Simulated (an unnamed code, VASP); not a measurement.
# Cross-check of Li (Li(100) film of 2 layers) between VASP and the unnamed code, part 2 of 2

Wanted: the spread between two codes on one cell, functional and k mesh. The cell is taken from a series of runs on this material, whose earlier steps may have relaxed, scaled, displaced or heated it; both programs get it as it stands.

VASP 6.6.1 and the unnamed code.

So far: Set-up; VASP: zone-centre phonons, PBEsol.

## 3. The unnamed code: zone-centre phonons, PBEsol

Level of this step: the unnamed code beside VASP: Kohn-Sham DFT, plane waves, PBEsol (unnamed code).

The unnamed code runs on its default PAW (the set named soft_2) files.

The same cell, functional, mesh and smearing now go to the unnamed code, which takes its cutoff from its data sets.

input.yaml

```yaml
crystal:
  lattice:
    - [2.9581871126, 0.0, 0.0]
    - [0.0, 2.9581871126, 0.0]
    - [0.0, 0.0, 27.2900000556]
  atoms:
    - { symbol: Li, position: [0.0, 0.0, 0.1936365892] }
    - { symbol: Li, position: [0.5, 0.5, 0.2733842966] }
  periodic: [true, true, false]
kpoints:
  mp_grid: { grid: [16, 16, 1] }
hamiltonian:
  xc: pbesol
scf:
  occupations: { method: fermi_dirac, width: 0.1 }
output:
  eigenvalues: true
phonons:
  method: dfpt
  qpoints:
    - [0, 0, 0]
    - [0.0, 0.0625, 0.0]
    - [0.0, 0.1875, 0.0]
    - [0.0, 0.3125, 0.0]
    - [0.0, 0.4375, 0.0]
```

On the command line:

```sh
$ dft run input.yaml --threads 4 --pin off --max-ram 8192MiB --backend cpu --events-out ev --progress --plain --runs-dir out
```

Numbers of over 12 decimals in the logs are rounded to 6 here.

Log:

```text
Warning: crystal.symmetry: narrowed to the stabiliser of the run's FFT grids — unitary ops 16 → 8. A phonons.method: dfpt run fills in the rows of the dynamical matrix that it does not solve by its symmetry operations, which is exact only for operations that map its FFT grids onto themselves: filled in by any other, the frequencies could depend on the order in which like atoms are typed, or, by more than the grids' own error, on where the crystal sits among the grids' points. Excluded: 8 operations. The run can therefore solve more perturbations, solve them on more k-points, or both, and cost more. [rest of the remark cut]
Engine: dft, aarch64-unknown-linux-gnu
Pseudopotentials: kind: paw
Pseudopotential: Li, paw, valence charge 3, recommended cutoff 420 eV (normal), Li.paw
Functional definition: PBEsol
  exchange = pbesol_x
  correlation = pbesol_c
Crystal: 2 atoms, lattice volume = 238.811 Å³
Basis set: ecut = 420 eV, 4559 PW (Γ), exchange–correlation on 40×40×384 points (8 copies of the dense FFT grid, shifted against one another)
Bands: 7, of which v1, the nominal top of the filled ones, is band 3 counted from 1 (2 counted from 0)
Symmetry: 16 space group operations
k-points: 45 of 256 (irreducible under 8 space group operations)
Non-local potential: Li, projectors of the file, l = 0: 3, l = 1: 2, l = 2: 1
PAW form: soft (Blöchl's): semilocal exchange-correlation on the pseudo side does not see the compensation charge
PAW one-centre angular grid: Li, 110 points (default); XC on 64 Gauss nodes
Initial density: superposition of atomic densities (neutral atoms: chi_scale 0, normalization atom), corrected by the library's trained network
Initial wavefunctions: pseudopotential atomic-orbital guess
Functional: x = pbesol(κ = 0.804, μ = 0.123457), c = pbesol(β = 0.046)
SCF iter   1: F=—  HF=-405.440048 eV  |F-HF|=—  |Δ(HF+E_count)|=         —  Δρ=1.16e-3  dr2=2.89e-2  ethr=1.77e-3  ⟨swp⟩=6.5  Hψ=3076  notcnv=0
preconditioner: auto → LDOS  [metal: Δε(μ)=0.050 eV  Ē_g=4.319 eV  σ=0.100 eV  W_gap=0.12  n_scr=12 (ndim 8)  ℏωp=3.4 eV  f_vac=0.716  D(μ)=1.12/eV (n_scr^D=6)  β→1.0]
SCF iter   2: F=—  HF=-405.433060 eV  |F-HF|=—  |Δ(HF+E_count)|=   6.99e-3  Δρ=5.06e-4  dr2=1.60e-3  ethr=4.81e-4  ⟨swp⟩=2.2  Hψ=823  notcnv=0
SCF iter   3: F=—  HF=-405.433957 eV  |F-HF|=—  |Δ(HF+E_count)|=   8.97e-4  Δρ=1.63e-4  dr2=4.28e-4  ethr=2.67e-5  ⟨swp⟩=1.9  Hψ=411  notcnv=0
SCF iter   4: F=—  HF=-405.433976 eV  |F-HF|=—  |Δ(HF+E_count)|=   1.85e-5  Δρ=2.95e-5  dr2=3.82e-6  ethr=7.14e-6  ⟨swp⟩=1.5  Hψ=375  notcnv=0
SCF iter   5: F=—  HF=-405.433978 eV  |F-HF|=—  |Δ(HF+E_count)|=   2.08e-6  Δρ=8.75e-6  dr2=2.23e-7  ethr=6.37e-8  ⟨swp⟩=2.6  Hψ=483  notcnv=0
SCF iter   6: F=—  HF=-405.433979 eV  |F-HF|=—  |Δ(HF+E_count)|=   1.02e-6  Δρ=1.19e-6  dr2=3.34e-9  ethr=3.72e-9  ⟨swp⟩=2.2  Hψ=447  notcnv=0
SCF iter   7: F=—  HF=-405.433979 eV  |F-HF|=—  |Δ(HF+E_count)|=   1.80e-8  Δρ=1.66e-7  dr2=1.43e-10  ethr=5.56e-11  ⟨swp⟩=1.9  Hψ=382  notcnv=0
SCF iter   8: F=-405.433979 eV  HF=-405.433979 eV  |F-HF|=1.42e-11  |Δ(HF+E_count)|=  3.48e-10  Δρ=2.32e-8  dr2=5.79e-12  ethr=1.00e-12  ⟨swp⟩=7.4  Hψ=1670  notcnv=0
SCF 1 converged in 8 iterations: F = -405.433979 eV  dr2 = 5.79e-12
  greatest PAW one-centre occupation: 0.999 electrons in one spin orbital (limit 2), on the Li atom at site 1 (counted from 0), in its partial waves of l = 0
NSCF: frozen V_eff on 45 k-points
WARN: eigensolver did not converge in 4 slots of this pass, the one above among them; of largest residual over every band (k=5): 1 band(s) unlocked (lowest unlocked band 6, counted from 0; max residual 7.64e-6 eV among the unlocked bands, 7.64e-6 eV over every band); of lowest unlocked band (k=5): band 6
NSCF: frozen V_eff on 81 k-points
DFPT response loops at q = (0, 0, 0) (fractional): preconditioner auto → none (partly filled bands, converged f_vac=0.703); β = 0.50; Broyden in place of MSR1
NSCF: frozen V_eff on 288 k-points
DFPT response loops at q = (0, 0.0625, 0) (fractional): mixed as the last ones told, above
NSCF: frozen V_eff on 288 k-points
DFPT response loops at q = (0, 0.1875, 0) (fractional): mixed as the last ones told, above
NSCF: frozen V_eff on 288 k-points
DFPT response loops at q = (0, 0.3125, 0) (fractional): mixed as the last ones told, above
NSCF: frozen V_eff on 288 k-points
DFPT response loops at q = (0, 0.4375, 0) (fractional): mixed as the last ones told, above
SCF converged after 8 iterations
Free energy (F): -405.433979 eV
Harris-Foulkes:  -405.433979 eV  (|F-HF|=1.42e-11)
Internal energy: -405.396604 eV  (E = F + TS)
E sigma→0 (E₀):  -405.415291 eV
Entropy (-TS):   -0.037375 eV (-18.687 meV/atom)
Fermi energy:    -3.383410 eV
--- Per-component energies (eV) ---
  E_band       = -208.330340
  E_kinetic    = 41.769153
  E_local      = -2298.718077  (includes V_loc(G=0)·N_el)
  E_nonlocal   = -66.416625
  E_hartree    = 1081.476010
  E_xc         = -19.115758
  E_vxc        = -24.740818  (∫ρ·V_xc dr)
  E_paw        = -39.160386  (= ΣΔE_a)
  E_vpaw       = -23.175938  (= ΣTr[D̂ρ^β])
  E_aug_tail   = 0.000016  (compensation charges beyond the density's cutoff)
  E_ewald      = 894.769063
  E_smearing   = -0.037375  (= −TS)
  E_closure    = -0.000000  (closes the sum)
  Σ components = -405.433979   (vs F -405.433979, Δ=0.00e0)
--- Band table (eV; the first three rows and the last of 45) ---
  k-point 0: bands = ["-49.7849", "-49.7706", "-6.4076", "-4.3528", "-2.8312", "-0.3762", "-0.0279"]
  k-point 1: bands = ["-49.7845", "-49.7703", "-6.3582", "-4.2990", "-2.7651", "-0.3155", "0.0389"]
  k-point 2: bands = ["-49.7831", "-49.7698", "-6.2101", "-4.1392", "-2.5668", "-0.1365", "0.2393"]
  k-point 44: bands = ["-49.7598", "-49.7598", "-0.8723", "-0.8723", "1.8137", "1.8137", "1.8517"]
--- Phonons (Γ-DFPT): 4 representative perturbations + reference (Σ response iterations 16) ---
  ASR residual: 1.361e-5 → 0.000e0 eV/Å²; symmetrization residual: 1.689e-8 eV/Å²
  The last average, over the group as it would stand without the narrowing to the FFT grids, took up to 1.110e-16 eV/Å² of the zone centre's force constants
  ASR residual per site (eV/Å²): 1.36e-5 8.13e-6
  Γ frequencies (cm⁻¹): 0.00 0.00 0.00 147.16 147.16 261.56
  non-analytic LO–TO correction: not included (Born effective charges unavailable; polar crystals: no LO–TO splitting at Γ)
--- Phonons (arbitrary-q DFPT): 5 explicit q-points ---
  q = [0, 0, 0] (of the zone-centre solve; hermiticity 3.87e-8, symmetrization 7.97e-13, taken by the last average 6.36e-17): -0.00 -0.00 0.00 147.16 147.16 261.56
  q = [0, 0.0625, 0] (6 solved perturbations on 144 of 256 k-point pairs; hermiticity 6.62e-8, symmetrization 2.68e-9, taken by the last average 1.68e-7): -15.40 7.22 56.36 144.11 170.41 262.28
  q = [0, 0.1875, 0] (6 solved perturbations on 144 of 256 k-point pairs; hermiticity 1.41e-7, symmetrization 9.45e-10, taken by the last average 2.25e-7): -41.98 48.10 123.36 158.39 235.87 258.94
  q = [0, 0.3125, 0] (6 solved perturbations on 144 of 256 k-point pairs; hermiticity 7.65e-8, symmetrization 1.54e-9, taken by the last average 1.38e-7): -55.74 94.40 99.04 211.44 272.11 282.42
  q = [0, 0.4375, 0] (6 solved perturbations on 144 of 256 k-point pairs; hermiticity 1.01e-7, symmetrization 1.50e-9, taken by the last average 1.43e-7): -45.12 49.73 153.65 196.85 294.91 299.86
  sum rule: each row above includes the acoustic sum rule's correction from the zone centre's row sums; it moved no ω² by more than (0.73 cm⁻¹)²
```

Run time: 79 s. Hardware: 4 threads of Arm Neoverse V2, shared host; peak memory 0.84 GiB.

## 4. Comparison

Known differences besides the potentials themselves: the unnamed code cuts the interaction across the vacuum, VASP repeats the sheet without a dipole correction; the cutoff is 420 eV in the unnamed code and 750 eV in VASP. Total energies have different zeros and are not compared.

Both answers:

```tsv
quantity	unnamed code	VASP	difference
optical mode 1 to 2 (cm⁻¹)	147.2	147.0	+0.11 %
optical mode 3 (cm⁻¹)	261.6	258.2	+1.32 %
```

Modes are paired by rising frequency, not by their patterns, so a pair may set unlike modes beside each other; they are those without the splitting of longitudinal modes. Where the cell holds vacuum, a pressure given here is an average over it and none of the material.

## 5. What came out

| Property | Result |
| --- | --- |
| r.m.s. difference of the optical zone-centre modes, each program's sorted by frequency (zone-centre phonons, PBEsol) | 2.0 cm⁻¹ |
| difference in optical mode 3 (zone-centre phonons, PBEsol) | +1.3 % |

The r.m.s. difference of the optical zone-centre modes, each program's sorted by frequency is 2.0 cm⁻¹ (zone-centre phonons, PBEsol). Among the rows given in per cent, the largest difference of the zone-centre phonons, PBEsol pair is in optical mode 3, +1.3 %. Such differences can come from data sets, numerical settings and the points named under the comparisons, not from the functional's error against experiment.

[Lines on the potential files, build, host, timing and source positions are cut from VASP's logs without a mark.]

[Logs are printed without paths, hosts, clocks, repeated set-up lines and the standing remarks that a program may print on its own settings, such as how far it seeks lower states.]

[Hosts, paths, dates, database ids (printed as entryN), source tags and the programs' standing remarks are cut or masked in the printed files.]

[VASP runs that did not converge can be left out without a line of their own.]
